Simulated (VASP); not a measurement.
# B2W (P1) in VASP: single point with PBE

Aim: the single point of B2W with PBE.

Everything below comes from runs of VASP 6.6.1. Logs are shortened: lines on timing, memory, paths and dates and some standing lists are left out, and cuts for length are marked.

### Step 1. The cell of the first run

The typed cell holds 3 atoms: a = 3.083 Å, b = 3.001 Å, c = 3.222 Å, α = 89.57°, β = 91.29°, γ = 120.76°.

### Step 2. Single point, PBE

Contents of INCAR:

```
PREC = Accurate ; ENCUT = 500
EDIFF = 1E-6 ; ISMEAR = -1
SIGMA = 0.1 ; LREAL = False
LASPH = True ; NELM = 120
ALGO = Normal ; ISIF = 2
LWAVE = False ; LCHARG = False
GGA = PE ; NBANDS = 17
GGA_COMPAT = False
```

Contents of KPOINTS:

```
Automatic mesh
0
Gamma
  7 7 6
  0.5 0 0
```

Contents of POSCAR:

```
B2W
1.0
    3.0830710000      0.0039930000     -0.0344860000
   -1.5380780000      2.5763380000      0.0110450000
   -0.0362600000     -0.0075250000      3.2217430000
B W
2 1
Direct
    0.3750880000      0.6912280000      0.4384530000
    0.6836210000      0.4029230000      0.4859910000
    0.9817690000      0.9743590000      0.0150720000
```

Potentials or basis: VASP PAW PBE potentials, release 64 (B, W_sv).

The run is started by

```
$ cat potpaw_PBE.64/B/POTCAR potpaw_PBE.64/W_sv/POTCAR > POTCAR
$ mpirun -np 1 vasp_std > vasp.out
```

OUTCAR:

```text
PREC = Accurate
   ENCUT = 500
   EDIFF = 1E-6
   ISMEAR = -1
   LREAL = False
   LASPH = True
   NELM = 120
   ISIF = 2
   GGA = PE

 ion  position               nearest neighbor table
   1  0.375  0.691  0.438-   2 1.58   2 1.85   2 1.86   3 2.13   3 2.24   3 2.29   3 2.43   3 2.61
                             3 2.63
   2  0.684  0.403  0.486-   1 1.58   1 1.85   1 1.86   3 2.12   3 2.25   3 2.38   3 2.47   3 2.55
                             3 2.56
   3  0.982  0.974  0.015-   2 2.12   1 2.13   1 2.24   2 2.25   1 2.29   2 2.38   1 2.43   2 2.47
                             2 2.55   2 2.56   1 2.61   1 2.63

  LATTYP: Found a triclinic cell.
 ALAT       =     3.0832664529
 B/A-ratio  =     0.9731737096
 C/A-ratio  =     1.0449813143
 COS(alpha) =     0.0074441981
 COS(beta)  =     0.0224404975
 COS(gamma) =     0.5114947481

  Lattice vectors:

 A1 = (   3.0830710000,   0.0039930000,  -0.0344860000)
 A2 = (   1.5380780000,  -2.5763380000,  -0.0110450000)
 A3 = (   0.0362600000,   0.0075250000,  -3.2217430000)

Analysis of symmetry for initial positions (statically):
=====================================================================
 Subroutine PRICEL returns:
 Original cell was already a primitive cell.

 Routine SETGRP: Setting up the symmetry group for a
 triclinic supercell.

 Subroutine GETGRP returns: Found  1 space group operations
 (whereof  1 operations were pure point group operations)
 out of a pool of  2 trial point group operations.

The static configuration has the point symmetry C_1 .

Analysis of symmetry for dynamics (positions and initial velocities):
=====================================================================
 Subroutine PRICEL returns:
 Original cell was already a primitive cell.

 Routine SETGRP: Setting up the symmetry group for a
 triclinic supercell.

 Subroutine GETGRP returns: Found  1 space group operations
 (whereof  1 operations were pure point group operations)
 out of a pool of  2 trial point group operations.

The dynamic configuration has the point symmetry C_1 .

 Subroutine INISYM returns: Found  1 space group operations
 (whereof  1 operations are pure point group operations),
 and found     1 'primitive' translations

----------------------------------------------------------------------------------------

                                     Primitive cell

  volume of cell :      25.6068

  direct lattice vectors                    reciprocal lattice vectors
     3.083071000  0.003993000 -0.034486000     0.324147176  0.193498816  0.004100158
    -1.538078000  2.576338000  0.011045000    -0.000492248  0.387850096  0.000900358
    -0.036260000 -0.007525000  3.221743000     0.003471406  0.000741585  0.310431792

  length of vectors
     3.083266453  3.000553852  3.221955830     0.377531449  0.387851453  0.310452087

  position of ions in fractional coordinates (direct lattice)
     0.375088000  0.691228000  0.438453000
     0.683621000  0.402923000  0.485991000
     0.981769000  0.974359000  0.015072000

  ion indices of the primitive-cell ions
   primitive index   ion index
                 1           1
                 2           2
                 3           3

----------------------------------------------------------------------------------------

 KPOINTS: Automatic mesh

Automatic generation of k-mesh.
 Grid dimensions read from file:
 generate k-points for:    7    7    6

 Generating k-lattice:

  Cartesian coordinates                     Fractional coordinates (reciprocal lattice)
     0.046306739  0.027642688  0.000585737     0.142857143  0.000000000  0.000000000
    -0.000070321  0.055407157  0.000128623    -0.000000000  0.142857143  0.000000000
     0.000578568  0.000123597  0.051738632     0.000000000 -0.000000000  0.166666667

  Length of vectors
     0.053933064  0.055407350  0.051742014

  Shift w.r.t. Gamma in fractional coordinates (k-lattice)
     0.500000000  0.000000000  0.000000000

 Subroutine IBZKPT returns following result:
 ===========================================

 Found    148 irreducible k-points:

 Following reciprocal coordinates:
            Coordinates               Weight
  0.071429 -0.000000  0.000000      2.000000
  0.214286 -0.000000  0.000000      2.000000
  0.357143  0.000000  0.000000      2.000000
  0.500000  0.000000  0.000000      1.000000
  0.071429  0.142857  0.000000      2.000000
  0.214286  0.142857  0.000000      2.000000
[... 16 lines left out ...]
 -0.357143  0.428571 -0.000000      2.000000
 -0.214286  0.428571 -0.000000      2.000000
 [... further k-points ...]
   k-points           NKPTS =    148   k-points in BZ     NKDIM =    148   number of bands    NBANDS=     17
   number of dos      NEDOS =    301   number of ions     NIONS =      3
   total plane-waves  NPLWV =  13824
   dimension x,y,z NGX =    24 NGY =   24 NGZ =   24
   dimension x,y,z NGXF=    48 NGYF=   48 NGZF=   48
   ions per type =               2   1
   NGX,Y,Z   is equivalent  to a cutoff of  12.94, 13.30, 12.38 a.u.
   NGXF,Y,Z  is equivalent  to a cutoff of  25.88, 26.59, 24.77 a.u.
 SYSTEM =  unknown system
   PREC   = accura    normal or accurate (medium, high low for compatibility)
   ISTART =      0    job   : 0-new  1-cont  2-samecut
   ICHARG =      2    charge: 1-file 2-atom 10-const
   ISPIN  =      1    spin polarized calculation?
   LNONCOLLINEAR =      F non collinear calculations
   LSORBIT =      F    spin-orbit coupling
   LASPH  =      T    aspherical Exc in radial PAW
   ENCUT  =  500.0 eV  36.75 Ry    6.06 a.u.   5.62  5.47  5.87*2*pi/ulx,y,z
   NELM   =    120;   NELMIN=  2; NELMDL= -5     # of ELM steps
   EDIFF  = 0.1E-05   stopping-criterion for ELM
   LREAL  =      F    real-space projection
   EDIFFG = 0.1E-04   stopping-criterion for IOM
   NSW    =      0    number of steps for IOM
   IBRION =     -1    ionic relax: 0-MD 1-quasi-New 2-CG
   NFREE  =      0    steps in history (QN), initial steepest desc. (CG)
   ISIF   =      2    stress and relaxation
   ISYM   =      2    0-nonsym 1-usesym 2-fastsym
   POTIM  = 0.5000    time-step for ionic-motion
   TEBEG  =    0.0;   TEEND  =   0.0 temperature during run
   PSTRESS=    0.0 pullay stress
   NELECT =      20.0000    total number of electrons
   NUPDOWN=      -1.0000    fix difference up-down
   EMIN   =  10.00;   EMAX   =-10.00  energy-range for DOS
   EFERMI =   0.00;   METHOD = LEGACY
   ISMEAR =    -1;   SIGMA  =   0.10  broadening in eV -4-tet -1-fermi 0-gaus
   EFERMI_NEDOS =   21; number of points for ismear=-14 and -15
   IALGO  =     38    algorithm
   IMIX   =      4    mixing-type and parameters
     AMIX     =   0.40;   BMIX     =  1.00
     AMIX_MAG =   1.60;   BMIX_MAG =  1.00
  volume/ion in A,a.u.               =       8.54        57.60
  Fermi-wavevector in a.u.,A,eV,Ry     =   1.507647  2.849039 30.926019  2.272998
  Thomas-Fermi vector in A             =   2.618205
   LORBIT       =      0    0 simple, 1 ext, 2 COOP (PROOUT), +10 PAW based schemes
   GGA     = PE    functional components
   LHFCALC =     F    Hartree Fock is set to
   AEXX    =    0.0000 exact exchange contribution
   IVDW    =     0    specifies the selected vdW correction
   LEPSILON=     F    determine dielectric tensor
   LRPA    =     F    only Hartree local field effects (RPA)
 non-spin polarized calculation
  energy-cutoff  :      500.00
  volume of cell :       25.61
 maximum number of plane-waves:       667
 NGX is ok and might be reduce to    24
   NGX = 11   NGY = 11   NGZ = 11

 number of electron      20.0000001 magnetization

 Free energy of the ion-electron system (eV)
  ---------------------------------------------------
  ext. energy  EPLUGINS =         0.00000000
  ---------------------------------------------------
  free energy    TOTEN  =       -25.81187297 eV

  energy without entropy =      -25.77365713  energy(sigma->0) =      -25.79276505

 E-fermi :  12.4373     XC(G=0): -13.6790

 val. band max:       12.4125114769   @ k =  -0.2143   0.2857   0.1667
 cond. band min:      12.4396731110   @ k =  -0.2143  -0.2857   0.3333
 fundamental gap:      0.0271616341
 Fermi energy:        12.4373478565

 k-point     1 :       0.0714   -0.0000    0.0000
  band No.  band energies     occupation
      1     -62.4969      2.00000
      2     -26.8701      2.00000
      3     -26.6446      2.00000
      4     -26.5217      2.00000
      5      -3.4089      2.00000
      6       5.9339      2.00000
[... 9 lines left out ...]
     16      19.0316      0.00000
     17      19.8684      0.00000

 k-point     2 :       0.2143   -0.0000    0.0000
  band No.  band energies     occupation
      1     -62.4858      2.00000
      2     -26.8653      2.00000
      3     -26.8117      2.00000
      4     -26.5640      2.00000
      5      -2.5328      2.00000
      6       4.9852      2.00000
[... 9 lines left out ...]
     16      19.7237      0.00000
     17      21.2931      0.00000

 k-point     3 :       0.3571    0.0000    0.0000
  band No.  band energies     occupation
      1     -62.4720      2.00000
      2     -27.0734      2.00000
      3     -26.7997      2.00000
      4     -26.6146      2.00000
      5      -0.9998      2.00000
      6       3.0935      2.00000
[... 9 lines left out ...]
     16      21.4978      0.00000
     17      23.1988      0.00000

 k-point     4 :       0.5000    0.0000    0.0000
  band No.  band energies     occupation
      1     -62.4658      2.00000
      2     -27.1732      2.00000
      3     -26.7846      2.00000
      4     -26.6367      2.00000
      5       0.5838      2.00000
      6       1.3860      2.00000
[... 9 lines left out ...]
     16      22.8991      0.00000
     17      25.4093      0.00000
[... 343 lines left out ...]
      1     -62.4656      2.00000
      2     -27.0532      2.00000
      3     -26.8037      2.00000
      4     -26.7388      2.00000
      5      -0.1531      2.00000
      6       2.0310      2.00000
[... 9 lines left out ...]
     16      22.9195      0.00000
     17      23.6336      0.00000

 k-point    23 :      -0.3571    0.4286   -0.0000
  band No.  band energies     occupation
      1     -62.4682      2.00000
      2     -27.0154      2.00000
      3     -26.8049      2.00000
      4     -26.7282      2.00000
      5      -0.7318      2.00000
      6       2.6249      2.00000
[... 9 lines left out ...]
     16      22.0911      0.00000
     17      22.9040      0.00000

 k-point    24 :      -0.2143    0.4286   -0.0000
  band No.  band energies     occupation
      1     -62.4674      2.00000
      2     -26.9871      2.00000
      3     -26.8024      2.00000
      4     -26.7645      2.00000
      5      -0.8033      2.00000
      6       3.4045      2.00000
[... 9 lines left out ...]
     16      21.3244      0.00000
     17      23.1380      0.00000

 [... further k-points ...]

------------------------ aborting loop because EDIFF is reached ----------------------------------------

  FORCE on cell =-STRESS in cart. coord.  units (eV):
  Direction    XX          YY          ZZ          XY          YZ          ZX
  --------------------------------------------------------------------------------------
  -------------------------------------------------------------------------------------
  Total        3.1533755      5.4398328      4.9674110     -0.7870944     -1.4867854     -0.3908230
  in kB      197.3015186    340.3613966    310.8027395    -49.2472025    -93.0257186    -24.4531543
  external PRESSURE =     282.8218849 kB  Pullay stress =       0.0000000 kB

 VOLUME and BASIS-vectors are now :
 -----------------------------------------------------------------------------
  energy-cutoff  :      500.00
  volume of cell :       25.61
      direct lattice vectors                 reciprocal lattice vectors
     3.083071000  0.003993000 -0.034486000     0.324147176  0.193498816  0.004100158
    -1.538078000  2.576338000  0.011045000    -0.000492248  0.387850096  0.000900358
    -0.036260000 -0.007525000  3.221743000     0.003471406  0.000741585  0.310431792

 POSITION                                       TOTAL-FORCE (eV/Angst)
 -----------------------------------------------------------------------------------
      0.07736      1.77904      1.40728        -2.821089      1.010264      2.092928
      1.47030      1.03714      1.54661         2.514484     -2.853232      0.897886
      1.52768      2.51408      0.02546         0.306605      1.842968     -2.990814
 -----------------------------------------------------------------------------------
    total drift:                               -0.000052      0.000071      0.000197

  FREE ENERGIE OF THE ION-ELECTRON SYSTEM (eV)
  ---------------------------------------------------
  free  energy   TOTEN  =       -25.8118729733 eV

  energy  without entropy=      -25.7736571326  energy(sigma->0) =      -25.79276505
```

Run time: 33 s. Hardware: 1 thread of Intel Xeon 8481C, shared host; peak memory 0.18 GiB.

What came out:

```
Free energy            : -25.8119 eV
Pressure               : 28.3 GPa
Largest force          : 3.908 eV/Å
Band gap on the k mesh : zero (bands 10 and 11 overlap by 2.92 eV)
```

Forces on the atoms (eV/Å):
```
B   -2.821  1.010  2.093
B    2.514 -2.853  0.898
W    0.307  1.843 -2.991
```

Stress tensor (GPa, compression positive):
```
19.73 -4.92 -2.45
-4.92 34.04 -9.30
-2.45 -9.30 31.08
```

Caveat: the stress differs along the axes, from 20 to 34 GPa; spin-orbit coupling is left out, which moves the levels of the heavy elements; forces of over 1 eV/Å act on the atoms, so gaps and moduli don't describe the material at rest.

The gap in the log of VASP goes by the Fermi energy; the results here count the filled bands.